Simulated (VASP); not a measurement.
# Bi in VASP: a series of runs

Aim: see how the results for Bi move with the level of theory and the settings. Levels: PBE, LDA, PBEsol. Tasks: single point.

Everything below comes from runs of VASP 6.6.1. Logs are shortened: lines on timing, memory, paths and dates and some standing lists are left out, and cuts for length are marked.

## Step 1: The cell of the first run

The cell holds a sheet with vacuum, 1 atom: a = 3.129 Å, b = 3.129 Å, c = 23.800 Å, α = 90.00°, β = 90.00°, γ = 90.00°.

## Step 2: Single point, PBE

INCAR reads:

```
  PREC = Accurate
  ENCUT = 520
  EDIFF = 1E-6
  ISMEAR = -1
  SIGMA = 0.05
  LREAL = F
  LASPH = T
  NELM = 60
  ALGO = Normal
  ISIF = 2
  LWAVE = F
  LCHARG = F
  GGA = PE
  NBANDS = 14
```

KPOINTS reads:

```
Automatic mesh
0
Gamma
  9 9 1
```

POSCAR reads:

```
Bi
1.0
    3.1293200000      0.0000000000      0.0000000000
    0.0000000000      3.1293200000      0.0000000000
    0.0000000000      0.0000000000     23.8000000000
Bi
1
Direct
    0.5000000000      0.5000000000      0.2941200000
```

Potentials or basis: VASP PAW PBE potentials, release 64 (Bi_d).

Command:

```bash
cat potpaw_PBE.64/Bi_d/POTCAR > POTCAR
mpirun -np 1 vasp_std > vasp.out
```

OUTCAR:

```text
PREC = Accurate
   ENCUT = 520
   EDIFF = 1E-6
   ISMEAR = -1
   LREAL = F
   LASPH = T
   NELM = 60
   ISIF = 2
   GGA = PE

 ion  position               nearest neighbor table
   1  0.500  0.500  0.294-

  LATTYP: Found a simple tetragonal cell.
 ALAT       =     3.1293200000
 C/A-ratio  =     7.6054861759

  Lattice vectors:

 A1 = (   3.1293200000,   0.0000000000,   0.0000000000)
 A2 = (   0.0000000000,   3.1293200000,   0.0000000000)
 A3 = (   0.0000000000,   0.0000000000,  23.8000000000)

Analysis of symmetry for initial positions (statically):
=====================================================================
 Subroutine PRICEL returns:
 Original cell was already a primitive cell.

 Routine SETGRP: Setting up the symmetry group for a
 simple tetragonal supercell.

 Subroutine GETGRP returns: Found 16 space group operations
 (whereof  8 operations were pure point group operations)
 out of a pool of 16 trial point group operations.

The static configuration has the point symmetry C_4v.
 The point group associated with its full space group is D_4h.

Analysis of symmetry for dynamics (positions and initial velocities):
=====================================================================
 Subroutine PRICEL returns:
 Original cell was already a primitive cell.

 Routine SETGRP: Setting up the symmetry group for a
 simple tetragonal supercell.

 Subroutine GETGRP returns: Found 16 space group operations
 (whereof  8 operations were pure point group operations)
 out of a pool of 16 trial point group operations.

The dynamic configuration has the point symmetry C_4v.
 The point group associated with its full space group is D_4h.

 Subroutine INISYM returns: Found 16 space group operations
 (whereof  8 operations are pure point group operations),
 and found     1 'primitive' translations

----------------------------------------------------------------------------------------

                                     Primitive cell

  volume of cell :     233.0649

  direct lattice vectors                    reciprocal lattice vectors
     3.129320000  0.000000000  0.000000000     0.319558243  0.000000000  0.000000000
     0.000000000  3.129320000  0.000000000     0.000000000  0.319558243  0.000000000
     0.000000000  0.000000000 23.800000000     0.000000000  0.000000000  0.042016807

  length of vectors
     3.129320000  3.129320000 23.800000000     0.319558243  0.319558243  0.042016807

  position of ions in fractional coordinates (direct lattice)
     0.500000000  0.500000000  0.294120000

  ion indices of the primitive-cell ions
   primitive index   ion index
                 1           1

----------------------------------------------------------------------------------------

 KPOINTS: Automatic mesh

Automatic generation of k-mesh.
 Grid dimensions read from file:
 generate k-points for:    9    9    1

 Generating k-lattice:

  Cartesian coordinates                     Fractional coordinates (reciprocal lattice)
     0.035506471  0.000000000  0.000000000     0.111111111  0.000000000  0.000000000
     0.000000000  0.035506471  0.000000000     0.000000000  0.111111111  0.000000000
     0.000000000  0.000000000  0.042016807     0.000000000  0.000000000  1.000000000

  Length of vectors
     0.035506471  0.035506471  0.042016807

  Shift w.r.t. Gamma in fractional coordinates (k-lattice)
     0.000000000  0.000000000  0.000000000

 Subroutine IBZKPT returns following result:
 ===========================================

 Found     15 irreducible k-points:

 Following reciprocal coordinates:
            Coordinates               Weight
  0.000000  0.000000  0.000000      1.000000
  0.111111  0.000000  0.000000      4.000000
  0.222222  0.000000  0.000000      4.000000
  0.333333  0.000000  0.000000      4.000000
  0.444444  0.000000  0.000000      4.000000
  0.111111  0.111111  0.000000      4.000000
  0.222222  0.111111  0.000000      8.000000
  0.333333  0.111111  0.000000      8.000000
  0.444444  0.111111  0.000000      8.000000
  0.222222  0.222222  0.000000      4.000000
  0.333333  0.222222  0.000000      8.000000
  0.444444  0.222222  0.000000      8.000000
  0.333333  0.333333  0.000000      4.000000
  0.444444  0.333333  0.000000      8.000000
  0.444444  0.444444  0.000000      4.000000
   k-points           NKPTS =     15   k-points in BZ     NKDIM =     15   number of bands    NBANDS=     14
   number of dos      NEDOS =    301   number of ions     NIONS =      1
   total plane-waves  NPLWV = 103680
   dimension x,y,z NGX =    24 NGY =   24 NGZ =  180
   dimension x,y,z NGXF=    48 NGYF=   48 NGZF=  360
   ions per type =               1
   NGX,Y,Z   is equivalent  to a cutoff of  12.75, 12.75, 12.57 a.u.
   NGXF,Y,Z  is equivalent  to a cutoff of  25.50, 25.50, 25.15 a.u.
 SYSTEM =  unknown system
   PREC   = accura    normal or accurate (medium, high low for compatibility)
   ISTART =      0    job   : 0-new  1-cont  2-samecut
   ICHARG =      2    charge: 1-file 2-atom 10-const
   ISPIN  =      1    spin polarized calculation?
   LNONCOLLINEAR =      F non collinear calculations
   LSORBIT =      F    spin-orbit coupling
   LASPH  =      T    aspherical Exc in radial PAW
   ENCUT  =  520.0 eV  38.22 Ry    6.18 a.u.   5.82  5.82 44.25*2*pi/ulx,y,z
   NELM   =     60;   NELMIN=  2; NELMDL= -5     # of ELM steps
   EDIFF  = 0.1E-05   stopping-criterion for ELM
   LREAL  =      F    real-space projection
   EDIFFG = 0.1E-04   stopping-criterion for IOM
   NSW    =      0    number of steps for IOM
   IBRION =     -1    ionic relax: 0-MD 1-quasi-New 2-CG
   NFREE  =      0    steps in history (QN), initial steepest desc. (CG)
   ISIF   =      2    stress and relaxation
   ISYM   =      2    0-nonsym 1-usesym 2-fastsym
   POTIM  = 0.5000    time-step for ionic-motion
   TEBEG  =    0.0;   TEEND  =   0.0 temperature during run
   PSTRESS=    0.0 pullay stress
   NELECT =      15.0000    total number of electrons
   NUPDOWN=      -1.0000    fix difference up-down
   EMIN   =  10.00;   EMAX   =-10.00  energy-range for DOS
   EFERMI =   0.00;   METHOD = LEGACY
   ISMEAR =    -1;   SIGMA  =   0.05  broadening in eV -4-tet -1-fermi 0-gaus
   EFERMI_NEDOS =   21; number of points for ismear=-14 and -15
   IALGO  =     38    algorithm
   IMIX   =      4    mixing-type and parameters
     AMIX     =   0.40;   BMIX     =  1.00
     AMIX_MAG =   1.60;   BMIX_MAG =  1.00
  volume/ion in A,a.u.               =     233.06      1572.80
  Fermi-wavevector in a.u.,A,eV,Ry     =   0.656064  1.239781  5.856221  0.430420
  Thomas-Fermi vector in A             =   1.727138
   LORBIT       =      0    0 simple, 1 ext, 2 COOP (PROOUT), +10 PAW based schemes
   GGA     = PE    functional components
[... 5 lines left out ...]
 non-spin polarized calculation
  energy-cutoff  :      520.00
  volume of cell :      233.06
 maximum number of plane-waves:      6332
 NGX is ok and might be reduce to    24
   NGX = 11   NGY = 11   NGZ = 89

 number of electron      14.9999996 magnetization

 Free energy of the ion-electron system (eV)
  ---------------------------------------------------
  ext. energy  EPLUGINS =         0.00000000
  ---------------------------------------------------
  free energy    TOTEN  =        -3.30576818 eV

  energy without entropy =       -3.29366675  energy(sigma->0) =       -3.29971746

 E-fermi :  -2.9596     XC(G=0):  -1.9819

 val. band max:       -3.0587425197   @ k =   0.3333   0.2222   0.0000
 cond. band min:      -2.8851401345   @ k =   0.2222   0.0000   0.0000
 fundamental gap:      0.1736023852
 Fermi energy:        -2.9595663887

 k-point     1 :       0.0000    0.0000    0.0000
  band No.  band energies     occupation
      1     -25.9670      2.00000
      2     -25.7328      2.00000
      3     -25.5392      2.00000
      4     -25.5392      2.00000
      5     -25.5133      2.00000
      6     -15.4296      2.00000
      7      -5.3515      2.00000
      8       0.3012      0.00000
      9       1.3815      0.00000
     10       1.6911      0.00000
     11       1.9348      0.00000
     12       1.9348      0.00000
     13       2.3673      0.00000
     14       2.5897      0.00000

 k-point     2 :       0.1111    0.0000    0.0000
  band No.  band energies     occupation
      1     -25.9358      2.00000
      2     -25.7158      2.00000
      3     -25.5555      2.00000
      4     -25.5379      2.00000
      5     -25.5274      2.00000
      6     -15.2552      2.00000
      7      -5.1590      2.00000
      8      -0.0514      0.00000
      9       0.5611      0.00000
     10       1.5681      0.00000
     11       1.8819      0.00000
     12       2.1461      0.00000
     13       2.5545      0.00000
     14       2.7833      0.00000

 k-point     3 :       0.2222    0.0000    0.0000
  band No.  band energies     occupation
      1     -25.8757      2.00000
      2     -25.6531      2.00000
      3     -25.5964      2.00000
      4     -25.5627      2.00000
      5     -25.5345      2.00000
      6     -14.7440      2.00000
      7      -4.6087      2.00000
      8      -2.8851      0.36829
      9       1.0664      0.00000
     10       2.1147      0.00000
     11       2.4495      0.00000
     12       2.7353      0.00000
     13       3.1034      0.00000
     14       3.3463      0.00000
[... 171 lines left out ...]
 k-point    14 :       0.4444    0.3333    0.0000
  band No.  band energies     occupation
      1     -25.7445      2.00000
      2     -25.6600      2.00000
      3     -25.6276      2.00000
      4     -25.5425      2.00000
      5     -25.4289      2.00000
      6     -11.7842      2.00000
      7      -5.6505      2.00000
      8      -3.3093      1.99817
      9      -1.5227      0.00000
     10       2.6717      0.00000
     11       3.3477      0.00000
     12       4.9822      0.00000
     13       5.8522      0.00000
     14       6.4437      0.00000

 k-point    15 :       0.4444    0.4444    0.0000
  band No.  band energies     occupation
      1     -25.7779      2.00000
      2     -25.6565      2.00000
      3     -25.6561      2.00000
      4     -25.5044      2.00000
      5     -25.3702      2.00000
      6     -11.0316      2.00000
      7      -5.0820      2.00000
      8      -5.0149      2.00000
      9      -0.8222      0.00000
     10       1.4568      0.00000
     11       4.2789      0.00000
     12       4.9298      0.00000
     13       6.2333      0.00000
     14       6.4021      0.00000

------------------------ aborting loop because EDIFF is reached ----------------------------------------

  FORCE on cell =-STRESS in cart. coord.  units (eV):
  Direction    XX          YY          ZZ          XY          YZ          ZX
  --------------------------------------------------------------------------------------
  -------------------------------------------------------------------------------------
  Total        0.0321349      0.0321349     -0.0158709      0.0000000      0.0000000     -0.0000000
  in kB        0.2209073      0.2209073     -0.1091028      0.0000000      0.0000000     -0.0000000
  external PRESSURE =       0.1109039 kB  Pullay stress =       0.0000000 kB

 VOLUME and BASIS-vectors are now :
 -----------------------------------------------------------------------------
  energy-cutoff  :      520.00
  volume of cell :      233.06
      direct lattice vectors                 reciprocal lattice vectors
     3.129320000  0.000000000  0.000000000     0.319558243  0.000000000  0.000000000
     0.000000000  3.129320000  0.000000000     0.000000000  0.319558243  0.000000000
     0.000000000  0.000000000 23.800000000     0.000000000  0.000000000  0.042016807

 POSITION                                       TOTAL-FORCE (eV/Angst)
 -----------------------------------------------------------------------------------
      1.56466      1.56466      7.00006         0.000000      0.000000      0.000000
 -----------------------------------------------------------------------------------
    total drift:                                0.000000     -0.000000      0.000084

  FREE ENERGIE OF THE ION-ELECTRON SYSTEM (eV)
  ---------------------------------------------------
  free  energy   TOTEN  =        -3.3057681755 eV

  energy  without entropy=       -3.2936667507  energy(sigma->0) =       -3.29971746
```

It took 21 s on 1 thread of Intel Xeon 6975P-C, shared host; peak memory 0.31 GiB.

What came out:

```yaml
Free_energy: -3.3058 eV
Band_gap_on_the_k_mesh: zero (an odd number of electrons rules out a gap without spin polarisation)
```

Caveat: spin-orbit coupling is left out, which moves the levels of the heavy elements.

## Step 3: Single point, PBE

INCAR reads:

```
PREC = Accurate ; ENCUT = 520
EDIFF = 1E-7 ; ISMEAR = -1
SIGMA = 0.05 ; LREAL = F
LASPH = T ; NELM = 100
ALGO = Normal ; ISIF = 2
LWAVE = F ; LCHARG = F
LDIPOL = T ; IDIPOL = 3
DIPOL = 0.5 0.5 0.294 ; GGA = PE
NBANDS = 14
```

KPOINTS reads:

```
regular mesh
0
Gamma
  9 9 1
```

POSCAR is that of step 2.

Potentials or basis: VASP PAW PBE potentials, release 64 (Bi_d).

Command:

```bash
cat potpaw_PBE.64/Bi_d/POTCAR > POTCAR
mpirun -np 1 vasp_std > vasp.out
```

OUTCAR:

```text
PREC = Accurate
   ENCUT = 520
   EDIFF = 1E-7
   ISMEAR = -1
   LREAL = F
   LASPH = T
   NELM = 100
   ISIF = 2
   GGA = PE

 ion  position               nearest neighbor table
   1  0.500  0.500  0.294-

  LATTYP: Found a simple tetragonal cell.
 ALAT       =     3.1293200000
 C/A-ratio  =     7.6054861759

  Lattice vectors:

 A1 = (   3.1293200000,   0.0000000000,   0.0000000000)
 A2 = (   0.0000000000,   3.1293200000,   0.0000000000)
[... 433 lines left out ...]

 vacuum level on the upper side and lower side of the slab       (xc-potential included)        -0.007        -0.007

  FORCE on cell =-STRESS in cart. coord.  units (eV):
  Direction    XX          YY          ZZ          XY          YZ          ZX
  --------------------------------------------------------------------------------------
  -------------------------------------------------------------------------------------
  Total        0.0326174      0.0326174     -0.0152336      0.0000000      0.0000000      0.0000000
  in kB        0.2242245      0.2242245     -0.1047215      0.0000000      0.0000000      0.0000000
  external PRESSURE =       0.1145759 kB  Pullay stress =       0.0000000 kB

 VOLUME and BASIS-vectors are now :
 -----------------------------------------------------------------------------
  energy-cutoff  :      520.00
  volume of cell :      233.06
      direct lattice vectors                 reciprocal lattice vectors
     3.129320000  0.000000000  0.000000000     0.319558243  0.000000000  0.000000000
     0.000000000  3.129320000  0.000000000     0.000000000  0.319558243  0.000000000
     0.000000000  0.000000000 23.800000000     0.000000000  0.000000000  0.042016807

 POSITION                                       TOTAL-FORCE (eV/Angst)
 -----------------------------------------------------------------------------------
      1.56466      1.56466      7.00006         0.000000      0.000000     -0.000000
 -----------------------------------------------------------------------------------
    total drift:                                0.000000     -0.000000      0.000095

  FREE ENERGIE OF THE ION-ELECTRON SYSTEM (eV)
  ---------------------------------------------------
  free  energy   TOTEN  =        -3.3057689820 eV

  energy  without entropy=       -3.2936673001  energy(sigma->0) =       -3.29971814

 vacuum level on the upper side and lower side of the slab         1.631         1.632
```

OSZICAR:

```text
N       E                     dE             d eps       ncg     rms          rms(c)
DAV:   1     0.846460845150E+02    0.84646E+02   -0.67000E+03   532   0.739E+02
DAV:   2     0.300734290834E+01   -0.81639E+02   -0.78296E+02   486   0.203E+02
DAV:   3    -0.310049901015E+01   -0.61078E+01   -0.60492E+01   522   0.660E+01
[... 11 lines left out ...]
DAV:  15    -0.330576138562E+01   -0.99005E-05   -0.41660E-07   440   0.260E-03    0.239E-04
DAV:  16    -0.330576743445E+01   -0.60488E-05   -0.18730E-07   474   0.140E-03    0.115E-04
DAV:  17    -0.330576822695E+01   -0.79250E-06   -0.10724E-08   400   0.596E-04    0.606E-05
DAV:  18    -0.330576898690E+01   -0.75995E-06   -0.25618E-08   384   0.457E-04    0.268E-05
DAV:  19    -0.330576898197E+01    0.49326E-08    0.86801E-10   382   0.137E-04
   1 F= -.33057690E+01 E0= -.32997181E+01  d E =-.121017E-01
```

Wall time 25 s (1 thread of Intel Xeon 6975P-C, shared host); peak memory 0.31 GiB.

Results:

- Free energy: -3.3058 eV
- Band gap on the k mesh: zero (an odd number of electrons rules out a gap without spin polarisation)

Caveat: spin-orbit coupling is left out, which moves the levels of the heavy elements.

## Step 4: Single point, LDA

INCAR reads:

```
PREC = Accurate
ENCUT = 520
EDIFF = 1E-6
ISMEAR = -1
SIGMA = 0.05
LREAL = F
LASPH = T
NELM = 100
ALGO = Normal
ISIF = 2
LWAVE = F
LCHARG = F
LDIPOL = T
IDIPOL = 3
DIPOL = 0.5 0.5 0.294
NBANDS = 14
```

KPOINTS is that of step 3.

POSCAR is that of step 3.

Potentials or basis: VASP PAW LDA potentials, release 64 (Bi_d).

Command:

```bash
cat potpaw_LDA.64/Bi_d/POTCAR > POTCAR
mpirun -np 1 vasp_std > vasp.out
```

Wall time 27 s (1 thread of Intel Xeon 6975P-C, shared host); peak memory 0.26 GiB.

The run converged. Its results:

- Free energy: -3.8324 eV
- Band gap on the k mesh: zero (an odd number of electrons rules out a gap without spin polarisation)

Levels at points of the mesh, in eV from the Fermi level:
| k point | band 3 | band 4 | band 5 | band 6 | band 7 | band 8 | band 9 | band 10 | band 11 | band 12 |
| --- | --- | --- | --- | --- | --- | --- | --- | --- | --- | --- |
| (0.00, 0.00, 0.00) | -22.53 | -22.53 | -22.50 | -12.48 | -2.39 | 3.35 | 4.61 | 4.85 | 4.85 | 4.95 |

Caveat: spin-orbit coupling is left out, which moves the levels of the heavy elements.

(Part 1 of 2 ends here.)
